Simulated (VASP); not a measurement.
# HC64 (a cell with a defect) in VASP: settings compared, part 2 of 2

VASP 6.6.1. The steps go on from the part before.

## (3) Single point, PBE

INCAR

```
PREC = Accurate
ENCUT = 520
EDIFF = 1E-6
ISMEAR = -1
SIGMA = 0.05
LREAL = Auto
LASPH = True
NELM = 120
ALGO = Normal
ISIF = 2
LWAVE = False
LCHARG = False
GGA = PE
NELECT = 256.0
ISYM = 0
NBANDS = 166
GGA_COMPAT = False
```

KPOINTS

```
Automatic mesh
0
Gamma
  1 1 1
  0.25 0.25 0.25
```

POSCAR

```
HC64
1.0
    7.1076060000      0.0000000000      0.0000000000
    0.0000000000      7.1076060000      0.0000000000
    0.0000000000      0.0000000000      7.1076060000
C H
64 1
Direct
    0.9998500000      0.9968340000      0.9998240000
    0.0005980000      0.9980310000      0.5005250000
    0.9985590000      0.4966740000      0.9984980000
    0.9998640000      0.4977450000      0.4992560000
    0.5003990000      0.9981540000      0.0008430000
    0.5010620000      0.9993790000      0.5011610000
    0.4999140000      0.4979270000      0.9998100000
    0.5081020000      0.5004460000      0.5072580000
    0.1245620000      0.1211530000      0.1244240000
    0.1255890000      0.1232160000      0.6256720000
    0.1233290000      0.6241160000      0.1234660000
    0.1267410000      0.6227720000      0.6252540000
    0.6251660000      0.1233870000      0.1259250000
    0.6260540000      0.1238050000      0.6259800000
    0.6256840000      0.6224310000      0.1259020000
    0.6300830000      0.6253790000      0.6301240000
    0.2490010000      0.2449090000      0.9972360000
    0.2500750000      0.2471620000      0.4994960000
    0.2507990000      0.7478910000      0.0001460000
    0.2515110000      0.7525100000      0.5039940000
    0.7494970000      0.2475030000      0.0000310000
    0.7503760000      0.2480470000      0.5005580000
    0.7505760000      0.7478140000      0.0008830000
    0.7522350000      0.7488940000      0.5014810000
    0.3745560000      0.3695180000      0.1209640000
    0.3760760000      0.3741540000      0.6265310000
    0.3753270000      0.8735050000      0.1257910000
    0.3771420000      0.8763360000      0.6286490000
    0.8739420000      0.3721810000      0.1247940000
    0.8757850000      0.3730940000      0.6255920000
    0.8755530000      0.8727920000      0.1258290000
    0.8766680000      0.8736290000      0.6261510000
    0.2502220000      0.9978840000      0.2501310000
    0.2504320000      0.9985420000      0.7510220000
    0.2330690000      0.4814010000      0.2304080000
    0.2506160000      0.4981090000      0.7504390000
    0.7501850000      0.9978850000      0.2504220000
    0.7507290000      0.9981570000      0.7507070000
    0.7504510000      0.4979490000      0.2503060000
    0.7519520000      0.4978380000      0.7518610000
    0.3755290000      0.1231580000      0.3755390000
    0.3757270000      0.1225520000      0.8750630000
    0.3929420000      0.6433490000      0.3922030000
    0.3759040000      0.6235170000      0.8757510000
    0.8742230000      0.1218150000      0.3757880000
    0.8754110000      0.1229500000      0.8754990000
    0.8756950000      0.6233790000      0.3757170000
    0.8759750000      0.6232410000      0.8757870000
    0.9960980000      0.2435720000      0.2483030000
    0.0000930000      0.2476730000      0.7498110000
    0.0004230000      0.7478320000      0.2511710000
    0.0009840000      0.7477350000      0.7502440000
    0.4994030000      0.2483300000      0.2508220000
    0.5005930000      0.2479250000      0.7504440000
    0.5028440000      0.7501930000      0.2496570000
    0.5015680000      0.7492240000      0.7524910000
    0.1181320000      0.3665510000      0.3732100000
    0.1250920000      0.3724780000      0.8742360000
    0.1262120000      0.8738630000      0.3756700000
    0.1257340000      0.8728180000      0.8754820000
    0.6263290000      0.3744000000      0.3759280000
    0.6255800000      0.3730850000      0.8756430000
    0.6276160000      0.8751780000      0.3770180000
    0.6262770000      0.8738190000      0.8768290000
    0.3149650000      0.5009690000      0.3710870000
```

Potentials or basis: VASP PAW PBE potentials, release 64 (C, H).

Command:

```bash
> cat potpaw_PBE.64/C/POTCAR potpaw_PBE.64/H/POTCAR > POTCAR
> mpirun -np 1 vasp_std > vasp.out
```

OUTCAR:

```text
PREC = Accurate
   ENCUT = 520
   EDIFF = 1E-6
   ISMEAR = -1
   LREAL = Auto
   LASPH = True
   NELM = 120
   ISIF = 2
   GGA = PE
   NELECT = 256.0
   ISYM = 0

 ion  position               nearest neighbor table
   1  1.000  0.997  1.000-   9 1.53  60 1.54  31 1.54  46 1.54
   2  0.001  0.998  0.501-  32 1.53  59 1.54  45 1.54  10 1.54
   3  0.999  0.497  0.998-  48 1.53  58 1.54  29 1.54  11 1.55
[... 898 lines left out ...]
  -------------------------------------------------------------------------------------
  Total       12.0196770     11.8147885     11.8569371      4.4358731      4.2478582      4.4891499
  in kB       53.6331546     52.7189190     52.9069908     19.7933662     18.9544226     20.0310934
  external PRESSURE =      53.0863548 kB  Pullay stress =       0.0000000 kB

 VOLUME and BASIS-vectors are now :
 -----------------------------------------------------------------------------
  energy-cutoff  :      520.00
  volume of cell :      359.06
      direct lattice vectors                 reciprocal lattice vectors
     7.107606000  0.000000000  0.000000000     0.140694349  0.000000000  0.000000000
     0.000000000  7.107606000  0.000000000     0.000000000  0.140694349  0.000000000
     0.000000000  0.000000000  7.107606000     0.000000000  0.000000000  0.140694349

 POSITION                                       TOTAL-FORCE (eV/Angst)
 -----------------------------------------------------------------------------------
      7.10654      7.08510      7.10636         0.067369      0.051484      0.054281
      0.00425      7.09361      3.55753         0.051365      0.066740      0.072036
      7.09736      3.53016      7.09693         0.075868      0.109815      0.080733
      7.10664      3.53778      3.54851         0.065181      0.071043      0.061992
      3.55664      7.09449      0.00599         0.073061      0.072921      0.048591
      3.56135      7.10319      3.56205         0.060626      0.056263      0.053720
[... 57 lines left out ...]
      4.45133      6.21076      6.23216        -0.070985     -0.053749     -0.051552
      2.23865      3.56069      2.63754        -0.015822      0.201030     -0.209081
 -----------------------------------------------------------------------------------
    total drift:                                0.010549      0.082983      0.007974

  FREE ENERGIE OF THE ION-ELECTRON SYSTEM (eV)
  ---------------------------------------------------
  free  energy   TOTEN  =      -591.5265791410 eV

  energy  without entropy=     -591.5265791410  energy(sigma->0) =     -591.52657914
```

It took 17 min on 1 thread of Intel Xeon 8259CL, shared host; peak memory 0.46 GiB.

What came out:

```
Free energy   : -591.5266 eV
Largest force : 0.458 eV/Å
```

Forces on the atoms (eV/Å):
```
C    0.067  0.051  0.054
C    0.051  0.067  0.072
C    0.076  0.110  0.081
C    0.065  0.071  0.062
C    0.073  0.073  0.049
C    0.061  0.056  0.054
C    0.072  0.086  0.066
C    0.086  0.070  0.064
C   -0.061 -0.039 -0.072
C   -0.073 -0.059 -0.059
C   -0.108 -0.066 -0.101
C   -0.082 -0.062 -0.054
C   -0.061 -0.057 -0.066
C   -0.059 -0.048 -0.067
C   -0.059 -0.077 -0.079
C   -0.064 -0.106 -0.067
C    0.099  0.079  0.069
C    0.070  0.065  0.066
C    0.086  0.070  0.063
C    0.043  0.100  0.091
C    0.053  0.072  0.055
C    0.062  0.052  0.061
C    0.060  0.055  0.055
C    0.046  0.068  0.054
C   -0.046 -0.084 -0.094
C   -0.066 -0.071 -0.068
C   -0.076 -0.061 -0.075
C   -0.100 -0.076 -0.080
C   -0.048 -0.049 -0.075
C   -0.062 -0.058 -0.061
C   -0.066 -0.052 -0.063
C   -0.053 -0.050 -0.078
C    0.071  0.053  0.069
C    0.105  0.071  0.078
C    0.232  0.074  0.387
C    0.061  0.060  0.071
C    0.070  0.060  0.122
C    0.060  0.054  0.060
C    0.063  0.060  0.062
C    0.076  0.117  0.080
C   -0.052 -0.059 -0.055
C   -0.104 -0.068 -0.065
C   -0.217 -0.398 -0.067
C   -0.062 -0.073 -0.051
C   -0.068 -0.076 -0.113
C   -0.046 -0.055 -0.055
C   -0.050 -0.067 -0.063
C   -0.068 -0.123 -0.066
C    0.069  0.075  0.106
C    0.059  0.060  0.049
C    0.062  0.066  0.083
C    0.059  0.054  0.058
C    0.077  0.057  0.074
C    0.060  0.059  0.058
C    0.113  0.105  0.043
C    0.061  0.063  0.045
C   -0.084 -0.060 -0.067
C   -0.072 -0.057 -0.048
C   -0.080 -0.068 -0.069
C   -0.074 -0.049 -0.069
C   -0.075 -0.063 -0.067
C   -0.061 -0.062 -0.061
C   -0.084 -0.088 -0.124
C   -0.071 -0.054 -0.052
H   -0.016  0.201 -0.209
```

Caveat: the k points lie up to 0.88 Å⁻¹ apart; the cell carries a net charge on a neutralising background, which shifts energy and pressure; the cell is charged against a uniform background, so pressure and absolute levels hang on convention.

## (4) Single point, r2SCAN

POSCAR is that of step 3.

INCAR.step1

```
PREC     = Accurate       # precision mode
ENCUT    = 580            # plane-wave cutoff, eV
ISMEAR   = -1             # smearing method
SIGMA    = 0.05           # smearing width, eV
LREAL    = Auto         
LASPH    = True           # aspherical terms in the spheres
NELM     = 120            # most SCF steps
NBANDS   = 166            # bands
NELECT   = 256.0        
ISYM     = 0            
GGA      = PE             # functional
ALGO     = Normal         # electronic algorithm
EDIFF    = 1E-5           # SCF threshold, eV
LWAVE    = True           # write WAVECAR
LCHARG   = False          # write CHGCAR
GGA_COMPAT= False
```

INCAR.step2

```
PREC     = Accurate       # precision mode
ENCUT    = 580            # plane-wave cutoff, eV
EDIFF    = 1E-6           # SCF threshold, eV
ISMEAR   = -1             # smearing method
SIGMA    = 0.05           # smearing width, eV
LREAL    = Auto         
LASPH    = True           # aspherical terms in the spheres
NELM     = 120            # most SCF steps
ALGO     = Normal         # electronic algorithm
ISIF     = 2              # what is computed and relaxed
LWAVE    = False          # write WAVECAR
LCHARG   = True           # write CHGCAR
METAGGA  = R2SCAN         # meta-GGA
LMIXTAU  = True         
LELF     = True           # ELF
LVHAR    = True         
NBANDS   = 166            # bands
NELECT   = 256.0        
ISYM     = 0            
ISTART   = 1            
GGA_COMPAT= False
```

KPOINTS is that of step 3.

Command:

```bash
> cat potpaw_PBE.64/C/POTCAR potpaw_PBE.64/H/POTCAR > POTCAR
> cp INCAR.step1 INCAR
> mpirun -np 1 vasp_std > vasp.out
> cp INCAR.step2 INCAR
> mpirun -np 1 vasp_std > vasp.out
```

It took 58 min on 1 thread of Intel Xeon 8259CL, shared host; peak memory 0.58 GiB.

The run converged. Its results:

```yaml
Free_energy: -638.8909 eV
Largest_force: 0.687 eV/Å
```

Forces on the atoms (eV/Å):
```
C    0.077  0.056  0.061
C    0.056  0.057  0.078
C    0.082  0.136  0.086
C    0.058  0.067  0.051
C    0.079  0.063  0.057
C    0.075  0.057  0.071
C    0.069  0.077  0.059
C    0.116  0.121  0.088
C   -0.068 -0.047 -0.072
C   -0.070 -0.059 -0.057
C   -0.107 -0.085 -0.095
C   -0.071 -0.067 -0.047
C   -0.058 -0.057 -0.069
C   -0.063 -0.047 -0.071
C   -0.056 -0.078 -0.071
C   -0.069 -0.149 -0.078
C    0.129  0.086  0.072
C    0.067  0.048  0.063
C    0.091  0.070  0.061
C    0.074  0.110  0.089
C    0.055  0.082  0.061
C    0.063  0.057  0.067
C    0.061  0.067  0.060
C    0.051  0.075  0.067
C   -0.086 -0.086 -0.104
C   -0.060 -0.070 -0.049
C   -0.078 -0.063 -0.074
C   -0.134 -0.075 -0.081
C   -0.054 -0.063 -0.080
C   -0.062 -0.067 -0.058
C   -0.067 -0.060 -0.068
C   -0.053 -0.056 -0.084
C    0.071  0.055  0.069
C    0.129  0.071  0.076
C    0.336  0.070  0.594
C    0.063  0.062  0.065
C    0.070  0.066  0.146
C    0.063  0.061  0.062
C    0.060  0.064  0.062
C    0.075  0.148  0.078
C   -0.063 -0.051 -0.063
C   -0.131 -0.074 -0.073
C   -0.317 -0.606 -0.069
C   -0.067 -0.071 -0.051
C   -0.076 -0.077 -0.142
C   -0.060 -0.060 -0.066
C   -0.053 -0.062 -0.069
C   -0.071 -0.147 -0.068
C    0.071  0.081  0.147
C    0.065  0.069  0.052
C    0.059  0.061  0.088
C    0.062  0.064  0.059
C    0.068  0.054  0.074
C    0.063  0.064  0.060
C    0.108  0.104  0.065
C    0.070  0.071  0.050
C   -0.109 -0.083 -0.121
C   -0.078 -0.069 -0.055
C   -0.075 -0.067 -0.069
C   -0.077 -0.056 -0.068
C   -0.066 -0.057 -0.068
C   -0.061 -0.072 -0.060
C   -0.080 -0.086 -0.145
C   -0.077 -0.063 -0.056
H   -0.022  0.438 -0.436
```

Levels at points of the mesh, in eV from the Fermi level:
```
           k point  band 124  band 125  band 126  band 127  band 128  band 129  band 130  band 131  band 132  band 133
(0.25, 0.25, 0.25)     -2.61     -2.61     -2.50     -1.31     -1.31      2.33      4.50      4.59      4.63      4.86
```

Caveat: the k points lie up to 0.88 Å⁻¹ apart; the cell carries a net charge on a neutralising background, which shifts energy and pressure; the cell is charged against a uniform background, so pressure and absolute levels hang on convention; the PAW data sets were made with another functional, which shifts forces and pressure a little.
